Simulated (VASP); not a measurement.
All values below come from r2SCAN meta-GGA, VASP's PBE PAW potentials (set 64) (plane waves; VASP 6.6.1). For the first row: Run with 400 eV cut-off, 14×14×14 Γ-centred mesh, tetrahedra with Blöchl corrections, potentials Fe Co.

```
system                    energy (eV/atom)
------------------------  ----------------
FeCo (space group Pm-3m)          -14.0102
Fe (bcc)                          -14.3578
Co (hcp)                          -13.2067
```

The references are the elements' solids at the same level; no temperature or zero-point terms are added. The run has a spin-polarised start.

**Question.** What is the formation energy per atom of FeCo?

**Answer.** The references average (1×(-14.3578) + 1×(-13.2067))/2 = -13.7822 eV, so the formation energy is -14.0102 − (-13.7822) = -0.228 eV/atom.
